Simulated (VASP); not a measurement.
All values below come from PBE GGA, VASP's PBE PAW potentials (set 64) (plane waves; VASP).

Input for VASP

KPOINTS:
```
K-points
0
G
10 10 5
0 0 0
```

POSCAR:
```
TiSe2
1.0
  1.7364530657  -3.0076250042   0.0000000000
  1.7364530657   3.0076250042   0.0000000000
  0.0000000000   0.0000000000   6.5368793627
Ti Se
1 2
Cartesian
  0.0000000000   0.0000000000   0.0000000000
  1.7364530657   1.0025436732   1.5137326692
  1.7364530657  -1.0025436732   5.0231466935
```

### INCAR
```
EDIFFG  =  -0.01
LASPH  =  .TRUE.   ! aspherical one-centre terms
ALGO  =  Normal
NSW  =  30   ! most ionic steps
ISMEAR  =  1   ! Methfessel-Paxton
LMAXMIX  =  4
LCHARG  =  .FALSE.
LREAL  =  .FALSE.   ! projection in real space or not
SIGMA  =  0.1   ! width (eV)
IBRION  =  2
NELM  =  100   ! most electronic steps
PREC  =  Accurate
EDIFF  =  1E-7   ! SCF stop (eV)
SYSTEM  =  TiSe2
GGA  =  PE
ENCUT  =  520   ! plane-wave cut-off (eV)
LWAVE  =  .FALSE.
ISIF  =  4
```

POTCAR, in this order: Ti_sv Se (PBE.64 set). Program: vasp_std.

The run wrote:

OSZICAR:
```
       N       E                     dE             d eps       ncg     rms          rms(c)
DAV:   1     0.201301102522E+03    0.20130E+03   -0.11569E+04  1856   0.146E+03
DAV:   2    -0.121840444100E+01   -0.20252E+03   -0.20078E+03  2056   0.360E+02
DAV:   3    -0.204627666085E+02   -0.19244E+02   -0.18823E+02  3008   0.103E+02
DAV:   4    -0.209633155199E+02   -0.50055E+00   -0.50035E+00  2288   0.171E+01
DAV:   5    -0.209855005777E+02   -0.22185E-01   -0.22184E-01  2920   0.286E+00    0.130E+01
DAV:   6    -0.195160035624E+02    0.14695E+01   -0.40528E+01  2528   0.484E+01    0.104E+01
DAV:   7    -0.183997202389E+02    0.11163E+01   -0.23233E+01  2608   0.334E+01    0.491E+00
DAV:   8    -0.181803728739E+02    0.21935E+00   -0.35072E+00  2272   0.146E+01    0.191E+00
DAV:   9    -0.181399123158E+02    0.40461E-01   -0.35411E-01  2264   0.480E+00    0.460E-01
DAV:  10    -0.181411972277E+02   -0.12849E-02   -0.18449E-02  2328   0.116E+00    0.179E-01
DAV:  11    -0.181415912822E+02   -0.39405E-03   -0.10947E-02  2696   0.726E-01    0.160E-01
DAV:  12    -0.181411736577E+02    0.41762E-03   -0.23716E-03  2568   0.340E-01    0.373E-02
DAV:  13    -0.181411866899E+02   -0.13032E-04   -0.57484E-05  1984   0.603E-02    0.222E-02
DAV:  14    -0.181411813316E+02    0.53583E-05   -0.86844E-05  2760   0.609E-02    0.556E-03
DAV:  15    -0.181411821432E+02   -0.81163E-06   -0.33590E-06  2000   0.171E-02    0.231E-03
DAV:  16    -0.181411821979E+02   -0.54682E-07   -0.14160E-07  1784   0.279E-03
   1 F= -.18141182E+02 E0= -.18141312E+02  d E =-.181412E+02
       N       E                     dE             d eps       ncg     rms          rms(c)
DAV:   1    -0.181692734516E+02   -0.28091E-01   -0.21561E+00  1856   0.722E+00    0.536E-01
DAV:   2    -0.181761073519E+02   -0.68339E-02   -0.98572E-02  1920   0.203E+00    0.399E-01
DAV:   3    -0.181756244133E+02    0.48294E-03   -0.95777E-03  2712   0.777E-01    0.217E-01
DAV:   4    -0.181754258230E+02    0.19859E-03   -0.22652E-03  2312   0.296E-01    0.159E-01
DAV:   5    -0.181753912504E+02    0.34573E-04   -0.49404E-04  2104   0.182E-01    0.323E-02
DAV:   6    -0.181753878861E+02    0.33644E-05   -0.43420E-05  1888   0.577E-02    0.104E-02
DAV:   7    -0.181753874007E+02    0.48540E-06   -0.19167E-06  3104   0.123E-02    0.533E-03
DAV:   8    -0.181753873523E+02    0.48385E-07   -0.42347E-07  1888   0.385E-03
   2 F= -.18175387E+02 E0= -.18175140E+02  d E =-.342052E-01
       N       E                     dE             d eps       ncg     rms          rms(c)
DAV:   1    -0.181794010447E+02   -0.40136E-02   -0.20599E+00  1856   0.704E+00    0.514E-01
DAV:   2    -0.181860081828E+02   -0.66071E-02   -0.91313E-02  1928   0.191E+00    0.362E-01
DAV:   3    -0.181856713602E+02    0.33682E-03   -0.84114E-03  2736   0.709E-01    0.203E-01
DAV:   4    -0.181854615492E+02    0.20981E-03   -0.22243E-03  2320   0.292E-01    0.151E-01
DAV:   5    -0.181854302043E+02    0.31345E-04   -0.45291E-04  2064   0.172E-01    0.315E-02
DAV:   6    -0.181854273210E+02    0.28833E-05   -0.41138E-05  1880   0.549E-02    0.107E-02
DAV:   7    -0.181854268205E+02    0.50047E-06   -0.16036E-06  3144   0.114E-02    0.536E-03
DAV:   8    -0.181854267589E+02    0.61608E-07   -0.45964E-07  1880   0.386E-03
   3 F= -.18185427E+02 E0= -.18184921E+02  d E =-.442446E-01
       N       E                     dE             d eps       ncg     rms          rms(c)
DAV:   1    -0.182201545672E+02   -0.34728E-01   -0.15037E+00  1856   0.137E+01    0.107E+00
DAV:   2    -0.182112649398E+02    0.88896E-02   -0.30919E-01  2120   0.394E+00    0.994E-01
DAV:   3    -0.181985706586E+02    0.12694E-01   -0.13825E-01  2472   0.264E+00    0.415E-01
DAV:   4    -0.181945776115E+02    0.39930E-02   -0.19067E-02  2240   0.930E-01    0.998E-02
DAV:   5    -0.181945555982E+02    0.22013E-04   -0.98339E-04  2016   0.258E-01    0.366E-02
DAV:   6    -0.181945572995E+02   -0.17013E-05   -0.77042E-05  2400   0.677E-02    0.149E-02
DAV:   7    -0.181945605922E+02   -0.32927E-05   -0.11063E-05  2288   0.268E-02    0.448E-03
DAV:   8    -0.181945614779E+02   -0.88566E-06   -0.25400E-06  2040   0.114E-02    0.197E-03
DAV:   9    -0.181945615984E+02   -0.12056E-06   -0.23276E-07  2000   0.368E-03    0.451E-04
DAV:  10    -0.181945616175E+02   -0.19076E-07   -0.54847E-08   992   0.178E-03
   4 F= -.18194562E+02 E0= -.18194344E+02  d E =-.913486E-02
       N       E                     dE             d eps       ncg     rms          rms(c)
DAV:   1    -0.182562666728E+02   -0.61705E-01   -0.32957E+00  1856   0.204E+01    0.158E+00
DAV:   2    -0.182356781341E+02    0.20589E-01   -0.63374E-01  2072   0.561E+00    0.146E+00
DAV:   3    -0.182106388388E+02    0.25039E-01   -0.31315E-01  2504   0.388E+00    0.642E-01
DAV:   4    -0.182010151806E+02    0.96237E-02   -0.47177E-02  2280   0.143E+00    0.149E-01
DAV:   5    -0.182009406556E+02    0.74525E-04   -0.23433E-03  2024   0.390E-01    0.566E-02
DAV:   6    -0.182009412568E+02   -0.60119E-06   -0.18476E-04  2392   0.104E-01    0.223E-02
DAV:   7    -0.182009468999E+02   -0.56431E-05   -0.25821E-05  2304   0.396E-02    0.739E-03
DAV:   8    -0.182009487885E+02   -0.18886E-05   -0.60485E-06  2088   0.170E-02    0.304E-03
DAV:   9    -0.182009490336E+02   -0.24512E-06   -0.55131E-07  2296   0.592E-03    0.729E-04
DAV:  10    -0.182009490714E+02   -0.37758E-07   -0.11407E-07  1304   0.257E-03
   5 F= -.18200949E+02 E0= -.18201176E+02  d E =-.155223E-01
       N       E                     dE             d eps       ncg     rms          rms(c)
DAV:   1    -0.182030054151E+02   -0.20564E-02   -0.11272E-01  1856   0.376E+00    0.296E-01
DAV:   2    -0.182023303515E+02    0.67506E-03   -0.22288E-02  2056   0.107E+00    0.268E-01
DAV:   3    -0.182014102307E+02    0.92012E-03   -0.10336E-02  2512   0.713E-01    0.117E-01
DAV:   4    -0.182010982371E+02    0.31199E-03   -0.14651E-03  2272   0.259E-01    0.271E-02
DAV:   5    -0.182010959115E+02    0.23256E-05   -0.74339E-05  2016   0.700E-02    0.965E-03
DAV:   6    -0.182010961000E+02   -0.18854E-06   -0.54229E-06  2400   0.182E-02    0.389E-03
DAV:   7    -0.182010962723E+02   -0.17223E-06   -0.81164E-07  2288   0.717E-03    0.112E-03
DAV:   8    -0.182010963213E+02   -0.49067E-07   -0.15336E-07  1120   0.300E-03
   6 F= -.18201096E+02 E0= -.18201339E+02  d E =-.156696E-01
```

File OUTCAR:
```
------------------------ aborting loop because EDIFF is reached ----------------------------------------
  FORCE on cell =-STRESS in cart. coord.  units (eV):
  Direction    XX          YY          ZZ          XY          YZ          ZX
  --------------------------------------------------------------------------------------
  Total        0.2808305      0.2808305      0.2941607     -0.0000000     -0.0000000      0.0000000
  in kB        6.5897300      6.5897304      6.9025259     -0.0000000     -0.0000000      0.0000000
  external PRESSURE =       6.6939954 kB  Pullay stress =       0.0000000 kB
  volume of cell :       68.28
      direct lattice vectors                 reciprocal lattice vectors
     1.766660897 -3.059946525 -0.000000000     0.283019792 -0.163401548  0.000000000
     1.766660897  3.059946525  0.000000000     0.283019792  0.163401548  0.000000000
     0.000000000  0.000000000  6.315244551     0.000000000 -0.000000000  0.158346995
  FREE ENERGIE OF THE ION-ELECTRON SYSTEM (eV)
  ---------------------------------------------------
  free  energy   TOTEN  =       -18.2010963213 eV

  energy  without entropy=      -18.2018230784  energy(sigma->0) =      -18.20133857

 reached required accuracy - stopping structural energy minimisation
```
(Selected blocks of OUTCAR.)

File CONTCAR:
```
TiSe2
   1.00000000000000
     1.7666608968193502   -3.0599465254886078   -0.0000000000000000
     1.7666608968193502    3.0599465254886078    0.0000000000000000
     0.0000000000000000    0.0000000000000000    6.3152445505913768
  Ti              Se
     1     2
Direct
     1.0000000000000000    0.0000000000000000    0.0000000000000000
     0.3333330000000032    0.6666669999999968    0.2449301411671350
     0.6666669999999968    0.3333330000000032    0.7550698588328651
```

Without a dispersion term in the relaxation, distances and binding between the weakly bound layers, chains or molecules are unreliable, and so is what depends on them.

The compound is TiSe2 in the 1T layered structure. This cell is one point of a volume scan, at 0.94 of the reference volume. Symmetry was kept, so distortions that lower it aren't found.
